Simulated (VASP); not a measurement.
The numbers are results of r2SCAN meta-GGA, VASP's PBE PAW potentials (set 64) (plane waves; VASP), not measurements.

A VASP calculation is set up with these files.

File KPOINTS:
```
Automatic mesh
0
Gamma
11 7 1
0 0 0
```

### POSCAR
```
Co(100) slab
1
    2.4646429528     0.0000000000     0.0000000000
    0.0000000000     4.0190816093     0.0000000000
    0.0000000000     0.0000000000    25.4011591701
Co
10
Direct
  0.5000000000   0.5000000000   0.3453734582
  0.0000000000   0.0000000000   0.3194679202
  0.0000000000   0.5000000000   0.4300120022
  0.5000000000   0.0000000000   0.4004643529
  0.5000000000   0.5000000000   0.5138703480
  0.0000000000   0.0000000000   0.4861296520
  0.0000000000   0.5000000000   0.5995356471
  0.5000000000   0.0000000000   0.5699879978
  0.5000000000   0.5000000000   0.6805320798
  0.0000000000   0.0000000000   0.6546265418
```

INCAR:
```
SYSTEM = Co(100) slab
PREC = Normal; ENCUT = 400; LREAL = .False.
LASPH = .True.
EDIFF = 1E-6; NELM = 100; NELMIN = 4
ALGO = Normal; LMAXMIX = 4; LMIXTAU = .True.
ISMEAR = 1; SIGMA = 0.1
METAGGA = R2SCAN
ISPIN = 2; MAGMOM = 10*1.8
LWAVE = .False.; LCHARG = .False.; LORBIT = 11
LVHAR = .True.
DIPOL = 0.5 0.5 0.5
LDIPOL = .True.; IDIPOL = 3
```

POTCAR, in this order: Co (PBE.64 set). Program: vasp_std. Read from the step before: WAVECAR.

The resulting files:

### OSZICAR
```
       N       E                     dE             d eps       ncg     rms          rms(c)
DAV:   1    -0.129153990944E+03   -0.12915E+03   -0.10967E-04  7231   0.103E-01    0.399E-02
DAV:   2    -0.129154248882E+03   -0.25794E-03   -0.73807E-04  7666   0.576E-01    0.232E-01
DAV:   3    -0.129153966585E+03    0.28230E-03   -0.53517E-04  7379   0.492E-01    0.379E-02
DAV:   4    -0.129153965980E+03    0.60559E-06   -0.22375E-05  7632   0.790E-02    0.109E-02
DAV:   5    -0.129153971847E+03   -0.58676E-05   -0.94054E-06  6200   0.318E-02    0.355E-03
DAV:   6    -0.129153965327E+03    0.65205E-05   -0.46662E-06  5308   0.180E-02    0.276E-03
DAV:   7    -0.129153968362E+03   -0.30355E-05   -0.28219E-06  4872   0.130E-02    0.129E-03
DAV:   8    -0.129153967315E+03    0.10470E-05   -0.21864E-06  4838   0.955E-03    0.117E-03
DAV:   9    -0.129153967463E+03   -0.14751E-06   -0.42639E-06  5096   0.116E-02
   1 F= -.12915397E+03 E0= -.12915432E+03  d E =0.104753E-02  mag=    18.0222
```

### OUTCAR
```
------------------------ aborting loop because EDIFF is reached ----------------------------------------
  FORCE on cell =-STRESS in cart. coord.  units (eV):
  Direction    XX          YY          ZZ          XY          YZ          ZX
  --------------------------------------------------------------------------------------
  Total       -1.9127666     -3.4634554     -0.4591850      0.0000000      0.0000000      0.0000000
  in kB      -12.1797447    -22.0539206     -2.9239095      0.0000000      0.0000000      0.0000000
  external PRESSURE =     -12.3858583 kB  Pullay stress =       0.0000000 kB
  volume of cell :      251.61
      direct lattice vectors                 reciprocal lattice vectors
     2.464642953  0.000000000  0.000000000     0.405738283  0.000000000  0.000000000
     0.000000000  4.019081609  0.000000000     0.000000000  0.248813062  0.000000000
     0.000000000  0.000000000 25.401159170     0.000000000  0.000000000  0.039368282
 POSITION                                       TOTAL-FORCE (eV/Angst)
 -----------------------------------------------------------------------------------
      1.23232      2.00954      8.77289         0.000000      0.000000     -0.104714
      0.00000      0.00000      8.11486         0.000000      0.000000      0.113636
      0.00000      2.00954     10.92280         0.000000      0.000000     -0.068955
      1.23232      0.00000     10.17226         0.000000      0.000000      0.080472
      1.23232      2.00954     13.05290         0.000000      0.000000      0.140035
      0.00000      0.00000     12.34826         0.000000      0.000000     -0.140035
      0.00000      2.00954     15.22890         0.000000      0.000000     -0.080472
      1.23232      0.00000     14.47836         0.000000      0.000000      0.068955
      1.23232      2.00954     17.28630         0.000000      0.000000     -0.113636
      0.00000      0.00000     16.62827         0.000000      0.000000      0.104714
 -----------------------------------------------------------------------------------
    total drift:                                0.000000     -0.000000      0.000000
  FREE ENERGIE OF THE ION-ELECTRON SYSTEM (eV)
  ---------------------------------------------------
  free  energy   TOTEN  =      -129.1539674628 eV

  energy  without entropy=     -129.1550149931  energy(sigma->0) =     -129.15431664

 total charge

# of ion       s       p       d       tot
------------------------------------------
    1        0.518   0.517   7.208   8.243
    2        0.520   0.431   7.191   8.142
    3        0.518   0.576   7.237   8.331
    4        0.523   0.585   7.239   8.347
    5        0.520   0.577   7.238   8.335
    6        0.520   0.577   7.238   8.335
    7        0.523   0.585   7.239   8.347
    8        0.518   0.576   7.237   8.331
    9        0.520   0.431   7.191   8.142
   10        0.518   0.517   7.208   8.243
--------------------------------------------------
tot          5.197   5.371  72.226  82.794

 magnetization (x)

# of ion       s       p       d       tot
------------------------------------------
    1       -0.013  -0.084   1.953   1.855
    2       -0.001  -0.073   2.050   1.976
    3       -0.010  -0.084   1.923   1.829
    4       -0.011  -0.078   1.931   1.842
    5       -0.011  -0.084   1.899   1.804
    6       -0.011  -0.084   1.899   1.804
    7       -0.011  -0.078   1.931   1.842
    8       -0.010  -0.084   1.923   1.829
    9       -0.001  -0.073   2.050   1.976
   10       -0.013  -0.084   1.953   1.855
--------------------------------------------------
tot         -0.093  -0.804  19.510  18.612
```
(Selected blocks of OUTCAR.)

This is a static run at fixed geometry, and its electronic loop converged. The slab isn't fully relaxed: forces of up to 0.14 eV/Å remain on the atoms.

The cell is a thin slab with vacuum, built from Co (hcp): (100) face.
